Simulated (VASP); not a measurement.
These are PBEsol GGA, VASP's PBE PAW potentials (set 64) (plane waves; VASP) values and carry that method's errors.

Gaps are without spin-orbit coupling. SiC is the 4H polytype, and the I4/mmm cell of Ta2O5 is not that oxide's ordinary phase.

Problem. Order these relaxed crystals by band gap, smallest first: SiC, P6_3mc (186); Ta2O5, I4/mmm (139); GaSe, P6_3/mmc (194); Ge3PbSe4, Pm (6).

Solution. Ge3PbSe4, Pm (6) (0.48 eV), GaSe, P6_3/mmc (194) (0.93 eV), Ta2O5, I4/mmm (139) (1.59 eV), SiC, P6_3mc (186) (2.11 eV)
